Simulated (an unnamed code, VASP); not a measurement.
## MoS2: VASP beside the unnamed code

Wanted: the spread between two codes on one cell, functional and k mesh. The cell is taken from a series of runs on this material, whose earlier steps may have relaxed, scaled, displaced or heated it; both programs get it as it stands.

Main program and level: unnamed code; plane waves, with VASP 6.6.1 beside it; PBEsol.

## Step 1: Set-up

The cell holds 3 atoms: 1 Mo and 2 S. Cell: a = 3.141 Å, b = 3.141 Å, c = 30.000 Å, α = 90.0°, β = 90.0°, γ = 120.0°. Vacuum lies along c.

Structure file:

```xyz
3
Lattice="3.1406 0.0000 0.0000 -1.5703 2.7198 0.0000 0.0000 0.0000 30.0000" Properties=species:S:1:pos:R:3
Mo    0.0000    1.8132   10.0000
S     1.5703    0.9066   11.5584
S     1.5703    0.9066    8.4416
```

## Step 2: VASP: zone-centre phonons, PBEsol, pair 1

Second derivatives magnify differences that forces hide, and they need a tight electronic threshold.

Lines of VASP's logs that name or quote its potential files are left out.

Contents of INCAR:

```
SYSTEM = MoS2
PREC = Accurate
ENCUT = 500
EDIFF = 1E-08
NELM = 120
ISMEAR = 0
SIGMA = 0.01
LREAL = .FALSE.
ALGO = Normal
GGA = PS
NBANDS = 19
LASPH = .TRUE.
LORBIT = 11
LWAVE = .FALSE.
LCHARG = .FALSE.
ISIF = 2
IBRION = 8
GGA_COMPAT = .FALSE.
EFERMI = MIDGAP
NELMDL = -8
KPAR = 2
```

Contents of POSCAR:

```
MoS2
1.0
    3.1406000642      0.0000000000      0.0000000000
   -1.5703000321      2.7198394387      0.0000000000
    0.0000000000      0.0000000000     30.0000000000
Mo S
1 2
Direct
    0.3333333333      0.6666666667      0.3333333333
    0.6666666666      0.3333333334      0.3852806922
    0.6666666666      0.3333333334      0.2813859743
```

Contents of KPOINTS:

```
Automatic mesh
0
Gamma
12 12 1
0 0 0
```

Potentials, in the order of the species: Mo_sv and S (PBE family, release 64).

The run is started by

```sh
$ mpirun -np 2 vasp_std
```

Numbers of over 12 decimals in the logs are rounded to 6 here.

Output:

```text
[banner, memory and clock lines left out]
running    2 mpi-ranks, on    1 nodes
 distrk:  each k-point on    1 cores,    2 groups
 distr:  one band on    1 cores,    1 groups

 POSCAR found type information on POSCAR MoS
 POSCAR found :  2 types and       3 ions
|                                                                             |
|               ----> ADVICE to this user running VASP <----                  |
|                                                                             |
|     You enforced a specific xc type in the INCAR file but a different       |
|     [... a line on the potential file left out ...]
|     I HOPE YOU KNOW WHAT YOU ARE DOING!                                     |
|                                                                             |

 LDA part: xc-table for (Slater+PW92), standard interpolation
 POSCAR, INCAR and KPOINTS ok, starting setup
 FFT: planning ... GRIDC
 FFT: planning ... GRID_SOFT
 FFT: planning ... GRID
 WAVECAR not read
 entering main loop
       N       E                     dE             d eps       ncg     rms          rms(c)
DAV:   1     0.143021728151E+03    0.14302E+03   -0.12731E+04  1026   0.998E+02
DAV:   2    -0.123829150530E+02   -0.15540E+03   -0.15192E+03  1032   0.213E+02
DAV:   3    -0.247168841757E+02   -0.12334E+02   -0.12282E+02   964   0.556E+01
DAV:   4    -0.248853941093E+02   -0.16851E+00   -0.16821E+00   952   0.704E+00
DAV:   5    -0.248891026763E+02   -0.37086E-02   -0.37031E-02   946   0.104E+00
DAV:   6    -0.248892469104E+02   -0.14423E-03   -0.14423E-03   999   0.184E-01
DAV:   7    -0.248892523614E+02   -0.54510E-05   -0.54509E-05   979   0.322E-02
DAV:   8    -0.248892526528E+02   -0.29143E-06   -0.29136E-06   992   0.691E-03    0.260E+01
DAV:   9    -0.237955989105E+02    0.10937E+01   -0.99826E+00   772   0.199E+01    0.891E+00
DAV:  10    -0.236371995363E+02    0.15840E+00   -0.49852E+00   802   0.129E+01    0.614E+00
DAV:  11    -0.234285402488E+02    0.20866E+00   -0.10927E+00   814   0.646E+00    0.163E+00
DAV:  12    -0.234288844389E+02   -0.34419E-03   -0.41571E-02   884   0.124E+00    0.915E-01
DAV:  13    -0.234245036671E+02    0.43808E-02   -0.22536E-02   822   0.982E-01    0.134E-01
DAV:  14    -0.234242332791E+02    0.27039E-03   -0.79015E-04   814   0.198E-01    0.561E-02
[...]
DAV:  23    -0.234247208827E+02   -0.89193E-05   -0.25576E-07   746   0.133E-03    0.556E-04
DAV:  24    -0.234247250854E+02   -0.42028E-05   -0.10182E-07   868   0.719E-04    0.495E-04
DAV:  25    -0.234247271406E+02   -0.20551E-05   -0.36660E-08   774   0.477E-04    0.299E-04
DAV:  26    -0.234247279654E+02   -0.82477E-06   -0.74317E-09   742   0.260E-04    0.140E-04
DAV:  27    -0.234247280748E+02   -0.10948E-06    0.52611E-10   590   0.608E-05    0.935E-05
DAV:  28    -0.234247281688E+02   -0.93989E-07    0.32129E-10   568   0.694E-05    0.416E-05
DAV:  29    -0.234247281827E+02   -0.13894E-07    0.68402E-10   511   0.327E-05    0.164E-05
DAV:  30    -0.234247281864E+02   -0.36407E-08    0.73309E-10   442   0.179E-05
   1 F= -.23424728E+02 E0= -.23424728E+02  d E =0.000000E+00
 Linear response reoptimize wavefunctions to high precision
DAV:   1    -0.234247281875E+02   -0.11755E-08    0.73240E-10   538   0.104E-05
DAV:   2    -0.234247281875E+02    0.67303E-10    0.74783E-10   508   0.341E-06
 Linear response DOF=           4
 Linear response progress:
  Degree of freedom:   1/  4
       N       E                     dE             d eps       ncg     rms          rms(c)
RMM:   1    -0.767842072472E+00   -0.76784E+00    0.36706E+00  3088   0.202E+01
RMM:   2    -0.564187564705E+00    0.20365E+00   -0.27495E-01  4232   0.350E+00    0.195E-01
RMM:   3    -0.563097252441E+00    0.10903E-02   -0.77943E-03  5326   0.536E-01    0.107E-01
RMM:   4    -0.561877706529E+00    0.12195E-02   -0.83450E-04  6159   0.181E-01    0.356E-02
RMM:   5    -0.561720359634E+00    0.15735E-03   -0.61079E-05  6401   0.526E-02    0.721E-03
RMM:   6    -0.561797349325E+00   -0.76990E-04   -0.29318E-05  5899   0.179E-02    0.194E-03
RMM:   7    -0.561828991828E+00   -0.31643E-04   -0.24073E-05  6191   0.723E-03    0.989E-04
RMM:   8    -0.561834367311E+00   -0.53755E-05   -0.15234E-05  6310   0.317E-03    0.401E-04
RMM:   9    -0.561830936874E+00    0.34304E-05   -0.55644E-06  6180   0.171E-03    0.133E-04
RMM:  10    -0.561833626555E+00   -0.26897E-05   -0.45734E-06  6011   0.875E-04    0.584E-05
RMM:  11    -0.561834772425E+00   -0.11459E-05   -0.23293E-06  6380   0.474E-04    0.241E-05
RMM:  12    -0.561835277160E+00   -0.50473E-06   -0.12934E-06  6569   0.264E-04    0.721E-06
RMM:  13    -0.561835377730E+00   -0.10057E-06   -0.58888E-07  6828   0.147E-04    0.384E-06
RMM:  14    -0.561835492224E+00   -0.11449E-06   -0.27771E-07  6361   0.919E-05    0.197E-06
[...]
RMM:  18    -0.561835573154E+00   -0.63632E-07   -0.33742E-08  5907   0.283E-05    0.298E-06
RMM:  19    -0.561835587900E+00   -0.14746E-07   -0.10947E-08  6220   0.232E-05    0.253E-06
RMM:  20    -0.561835598131E+00   -0.10231E-07   -0.11486E-08  5464   0.209E-05    0.227E-06
RMM:  21    -0.561835587473E+00    0.10658E-07   -0.12456E-09  4718   0.197E-05    0.277E-06
RMM:  22    -0.561835600828E+00   -0.13355E-07   -0.99888E-10  4715   0.192E-05    0.231E-06
RMM:  23    -0.561835620845E+00   -0.20017E-07    0.21038E-09  6127   0.195E-05    0.149E-06
RMM:  24    -0.561835653896E+00   -0.33050E-07   -0.99947E-10  6498   0.200E-05    0.264E-07
RMM:  25    -0.561835654670E+00   -0.77450E-09    0.47801E-09  4907   0.184E-05    0.234E-07
 first order change of Fermi-energy  -0.25109E-03
 force on displaced ion       1 direction 1 : -21.106   0.000   0.000
 Linear response progress:
  Degree of freedom:   2/  4
       N       E                     dE             d eps       ncg     rms          rms(c)
RMM:   1    -0.966058485864E+00   -0.96606E+00    0.41776E+00   838   0.204E+01
RMM:   2    -0.767150676383E+00    0.19891E+00   -0.28583E-01  1095   0.333E+00    0.205E-01
RMM:   3    -0.765477599219E+00    0.16731E-02   -0.66721E-03  1245   0.526E-01    0.127E-01
RMM:   4    -0.764163764105E+00    0.13138E-02   -0.57895E-04  1427   0.170E-01    0.603E-02
RMM:   5    -0.763808338580E+00    0.35543E-03    0.58563E-06  1564   0.487E-02    0.703E-03
RMM:   6    -0.763901445570E+00   -0.93107E-04    0.79070E-06  1292   0.148E-02    0.365E-03
RMM:   7    -0.763909868059E+00   -0.84225E-05    0.72522E-06  1443   0.521E-03    0.175E-03
RMM:   8    -0.763919960752E+00   -0.10093E-04    0.27180E-06  1396   0.242E-03    0.878E-04
RMM:   9    -0.763923033049E+00   -0.30723E-05    0.67561E-07  1507   0.104E-03    0.220E-04
RMM:  10    -0.763922348099E+00    0.68495E-06    0.19926E-06  1382   0.545E-04    0.104E-04
RMM:  11    -0.763922759270E+00   -0.41117E-06    0.31230E-07  1381   0.322E-04    0.549E-05
RMM:  12    -0.763922565572E+00    0.19370E-06    0.26107E-07  1345   0.260E-04    0.341E-05
RMM:  13    -0.763922672696E+00   -0.10712E-06    0.17563E-07  1380   0.132E-04    0.249E-05
RMM:  14    -0.763922838129E+00   -0.16543E-06    0.90251E-09  1353   0.101E-04    0.129E-05
RMM:  15    -0.763922865642E+00   -0.27514E-07    0.14254E-07  1415   0.644E-05    0.650E-06
RMM:  16    -0.763922876061E+00   -0.10419E-07    0.61328E-08  1372   0.592E-05    0.442E-06
RMM:  17    -0.763922859955E+00    0.16106E-07    0.37256E-09  1353   0.416E-05    0.272E-06
RMM:  18    -0.763922861632E+00   -0.16768E-08    0.53354E-08  1325   0.375E-05    0.134E-06
 first order change of Fermi-energy  -0.17467E-03
 force on displaced ion       1 direction 3 :  -0.000  -0.000 -31.506
 Linear response progress:
  Degree of freedom:   3/  4
       N       E                     dE             d eps       ncg     rms          rms(c)
RMM:   1    -0.104839175786E+00   -0.10484E+00   -0.12659E-01  6951   0.177E+00
RMM:   2    -0.906057631669E-01    0.14233E-01   -0.11468E-02  4744   0.552E-01    0.125E-01
RMM:   3    -0.909570843669E-01   -0.35132E-03   -0.47687E-04  4861   0.123E-01    0.709E-02
RMM:   4    -0.912048366807E-01   -0.24775E-03   -0.67116E-05  4926   0.492E-02    0.140E-02
RMM:   5    -0.911876357091E-01    0.17201E-04   -0.34582E-06  5255   0.107E-02    0.579E-03
RMM:   6    -0.911667192515E-01    0.20916E-04   -0.54008E-07  5109   0.397E-03    0.187E-03
RMM:   7    -0.911763028235E-01   -0.95836E-05   -0.48881E-08  5028   0.138E-03    0.513E-04
RMM:   8    -0.911759717018E-01    0.33112E-06    0.19070E-07  5340   0.335E-04    0.137E-04
RMM:   9    -0.911750524956E-01    0.91921E-06    0.16348E-08  5034   0.128E-04    0.212E-05
RMM:  10    -0.911751307519E-01   -0.78256E-07   -0.19220E-08  5249   0.497E-05    0.116E-05
RMM:  11    -0.911752081047E-01   -0.77353E-07    0.11838E-08  5247   0.300E-05    0.463E-06
RMM:  12    -0.911752444798E-01   -0.36375E-07    0.14851E-08  5320   0.246E-05    0.120E-06
RMM:  13    -0.911752416700E-01    0.28098E-08    0.87080E-09  5197   0.192E-05    0.645E-07
 first order change of Fermi-energy   0.12559E-03
 force on displaced ion       2 direction 1 : -10.071   0.000   0.000
 Linear response progress:
  Degree of freedom:   4/  4
       N       E                     dE             d eps       ncg     rms          rms(c)
RMM:   1    -0.175486442448E+00   -0.17549E+00   -0.12094E-01  1793   0.188E+00
RMM:   2    -0.157997827646E+00    0.17489E-01   -0.14435E-02  1219   0.604E-01    0.366E-01
RMM:   3    -0.158096782328E+00   -0.98955E-04   -0.10966E-03  1153   0.182E-01    0.269E-01
RMM:   4    -0.158309318331E+00   -0.21254E-03   -0.45531E-04  1135   0.123E-01    0.608E-02
RMM:   5    -0.158244020029E+00    0.65298E-04   -0.20054E-04  1121   0.853E-02    0.286E-02
RMM:   6    -0.158259028397E+00   -0.15008E-04   -0.11532E-05  1196   0.215E-02    0.610E-03
RMM:   7    -0.158261006719E+00   -0.19783E-05   -0.73960E-07  1285   0.567E-03    0.308E-03
RMM:   8    -0.158263892119E+00   -0.28854E-05   -0.35537E-08  1249   0.136E-03    0.135E-03
RMM:   9    -0.158267524406E+00   -0.36323E-05   -0.81881E-09  1215   0.776E-04    0.559E-04
RMM:  10    -0.158270403217E+00   -0.28788E-05   -0.16228E-08  1284   0.420E-04    0.185E-04
RMM:  11    -0.158272974872E+00   -0.25717E-05   -0.26215E-08  1238   0.461E-04    0.196E-04
RMM:  12    -0.158274538545E+00   -0.15637E-05   -0.61974E-09  1274   0.269E-04    0.686E-05
RMM:  13    -0.158275496858E+00   -0.95831E-06    0.21453E-08  1266   0.165E-04    0.413E-05
RMM:  14    -0.158275617197E+00   -0.12034E-06   -0.27406E-08  1321   0.120E-04    0.302E-05
RMM:  15    -0.158275635579E+00   -0.18382E-07    0.25545E-08  1352   0.102E-04    0.130E-05
RMM:  16    -0.158275677211E+00   -0.41632E-07   -0.34495E-09  1403   0.553E-05    0.767E-06
RMM:  17    -0.158275695975E+00   -0.18763E-07    0.50538E-08  1350   0.441E-05    0.519E-06
RMM:  18    -0.158275687079E+00    0.88962E-08    0.39590E-08  1347   0.353E-05    0.274E-06
 first order change of Fermi-energy   0.13526E+01
 force on displaced ion       2 direction 3 :   0.000   0.000 -17.612
 Linear response finished
```

From OUTCAR (step 2):

```text
ion  position               nearest neighbor table
   1  0.333  0.667  0.333-   2 2.39   2 2.39   2 2.39   3 2.39   3 2.39   3 2.39
   2  0.667  0.333  0.385-   1 2.39   1 2.39   1 2.39
   3  0.667  0.333  0.281-   1 2.39   1 2.39   1 2.39

  LATTYP: Found a hexagonal cell.
 ALAT       =     3.1406000642
 C/A-ratio  =     9.5523146490

 Subroutine GETGRP returns: Found 12 space group operations
 (whereof  6 operations were pure point group operations)

The static configuration has the point symmetry C_3v.
 The point group associated with its full space group is D_3h.

 Found     19 irreducible k-points:

   k-points           NKPTS =     19   k-points in BZ     NKDIM =     19   number of bands    NBANDS=     19

   dimension x,y,z NGX =    24 NGY =   24 NGZ =  224
   dimension x,y,z NGXF=    48 NGYF=   48 NGZF=  448

   ENCUT  =  500.0 eV  36.75 Ry    6.06 a.u.   5.73  5.73 54.70*2*pi/ulx,y,z

   NELECT =      26.0000    total number of electrons

 k-points in reciprocal lattice and weights: Automatic mesh
   0.00000000  0.00000000  0.00000000       0.007
   0.08333333  0.00000000  0.00000000       0.042
   0.16666667  0.00000000  0.00000000       0.042
   0.25000000 -0.00000000  0.00000000       0.042
   0.33333333  0.00000000  0.00000000       0.042
   0.41666667 -0.00000000  0.00000000       0.042
   0.50000000 -0.00000000  0.00000000       0.021
   0.08333333  0.08333333  0.00000000       0.042
   0.16666667  0.08333333  0.00000000       0.083
[...]
0.33333333  0.25000000  0.00000000       0.083
   0.33333333  0.33333333  0.00000000       0.014

 average (electrostatic) potential at core
       1 -84.5345       2 -94.5320       3 -94.5320

  Total       -0.0047474     -0.0047474     -0.0221623      0.0000000      0.0000000      0.0000000
  in kB       -0.0296815     -0.0296815     -0.1385636      0.0000000      0.0000000      0.0000000
  external PRESSURE =      -0.0659755 kB  Pullay stress =       0.0000000 kB

  energy-cutoff  :      500.00
  volume of cell :      256.26
      direct lattice vectors                 reciprocal lattice vectors
     3.140600064  0.000000000  0.000000000     0.318410488  0.183834381  0.000000000
    -1.570300032  2.719839439  0.000000000     0.000000000  0.367668762  0.000000000
     0.000000000  0.000000000 30.000000000     0.000000000  0.000000000  0.033333333

 POSITION                                       TOTAL-FORCE (eV/Angst)
 -----------------------------------------------------------------------------------
     -0.00000      1.81323     10.00000        -0.000000     -0.000000      0.000000
      1.57030      0.90661     11.55842        -0.000000      0.000000      0.000371
      1.57030      0.90661      8.44158         0.000000     -0.000000     -0.000371
 -----------------------------------------------------------------------------------
    total drift:                                0.000000     -0.000000      0.000065

 Eigenvectors and eigenvalues of the dynamical matrix
 ----------------------------------------------------

   1 f  =   14.155663 THz    88.942657 2PiTHz  472.182108 cm-1    58.543094 meV
             X         Y         Z           dx          dy          dz
     -0.000000  1.813226 10.000000    -0.000000    0.000000   -0.632871
      1.570300  0.906613 11.558421     0.000000   -0.000000    0.547483
      1.570300  0.906613  8.441579     0.000000   -0.000000    0.547483

   2 f  =   12.179517 THz    76.526160 2PiTHz  406.264946 cm-1    50.370411 meV
             X         Y         Z           dx          dy          dz
     -0.000000  1.813226 10.000000    -0.000000    0.000000   -0.000000
      1.570300  0.906613 11.558421     0.000000   -0.000000    0.707107
      1.570300  0.906613  8.441579     0.000000   -0.000000   -0.707107

   3 f  =   11.580303 THz    72.761189 2PiTHz  386.277326 cm-1    47.892263 meV
             X         Y         Z           dx          dy          dz
     -0.000000  1.813226 10.000000     0.633194    0.000007   -0.000000
      1.570300  0.906613 11.558421    -0.547296   -0.000006    0.000000
      1.570300  0.906613  8.441579    -0.547296   -0.000006   -0.000000

   4 f  =   11.580303 THz    72.761189 2PiTHz  386.277326 cm-1    47.892263 meV
             X         Y         Z           dx          dy          dz
     -0.000000  1.813226 10.000000     0.000007   -0.633194    0.000000
      1.570300  0.906613 11.558421    -0.000006    0.547296    0.000000
      1.570300  0.906613  8.441579    -0.000006    0.547296   -0.000000

   5 f  =    8.554317 THz    53.748359 2PiTHz  285.341302 cm-1    35.377797 meV
             X         Y         Z           dx          dy          dz
     -0.000000  1.813226 10.000000    -0.000000    0.000000   -0.000000
      1.570300  0.906613 11.558421     0.707107   -0.000005   -0.000000
      1.570300  0.906613  8.441579    -0.707107    0.000005   -0.000000

   6 f  =    8.554317 THz    53.748359 2PiTHz  285.341302 cm-1    35.377797 meV
             X         Y         Z           dx          dy          dz
     -0.000000  1.813226 10.000000    -0.000000    0.000000    0.000000
      1.570300  0.906613 11.558421    -0.000005   -0.707107    0.000000
      1.570300  0.906613  8.441579     0.000005    0.707107    0.000000

   7 f/i=    0.001724 THz     0.010832 2PiTHz    0.057507 cm-1     0.007130 meV
             X         Y         Z           dx          dy          dz
     -0.000000  1.813226 10.000000    -0.000000   -0.000000   -0.774257
      1.570300  0.906613 11.558421    -0.000000   -0.000000   -0.447507
      1.570300  0.906613  8.441579    -0.000000   -0.000000   -0.447507

   8 f/i=    0.003427 THz     0.021530 2PiTHz    0.114297 cm-1     0.014171 meV
             X         Y         Z           dx          dy          dz
     -0.000000  1.813226 10.000000    -0.478532    0.608336   -0.000000
      1.570300  0.906613 11.558421    -0.276819    0.351907   -0.000000
      1.570300  0.906613  8.441579    -0.276819    0.351907   -0.000000

   9 f/i=    0.003427 THz     0.021530 2PiTHz    0.114297 cm-1     0.014171 meV
             X         Y         Z           dx          dy          dz
     -0.000000  1.813226 10.000000    -0.608336   -0.478532    0.000000
      1.570300  0.906613 11.558421    -0.351907   -0.276819    0.000000
      1.570300  0.906613  8.441579    -0.351907   -0.276819    0.000000

 ELASTIC MODULI CONTR FROM IONIC RELAXATION (kBar)
 Direction    XX          YY          ZZ          XY          YZ          ZX
 --------------------------------------------------------------------------------
 XX         -84.2140    -59.9951   -206.4705      0.0000     -0.0000     -0.0000
 YY         -59.9951    -84.2140   -206.4705     -0.0000      0.0000     -0.0000
 ZZ        -206.4705   -206.4705   -591.2254     -0.0000      0.0000     -0.0000
 XY           0.0000     -0.0000     -0.0000    -12.1094     -0.0000      0.0000
 YZ          -0.0000      0.0000      0.0000     -0.0000   -312.2461      0.0000
 ZX          -0.0000     -0.0000     -0.0000      0.0000      0.0000   -249.5246
 --------------------------------------------------------------------------------
```

This run has no spin polarisation, so a moment on Mo, if there is one, isn't seen.

(Continued in part 2 of 3.)

[Lines on the potential files, build, host, timing and source positions are cut from VASP's logs without a mark.]

[Logs are printed without paths, hosts, clocks, repeated set-up lines and the standing remarks that a program may print on its own settings, such as how far it seeks lower states.]

[Hosts, paths, dates, database ids (printed as entryN), source tags and the programs' standing remarks are cut or masked in the printed files.]

[VASP runs that did not converge can be left out without a line of their own.]
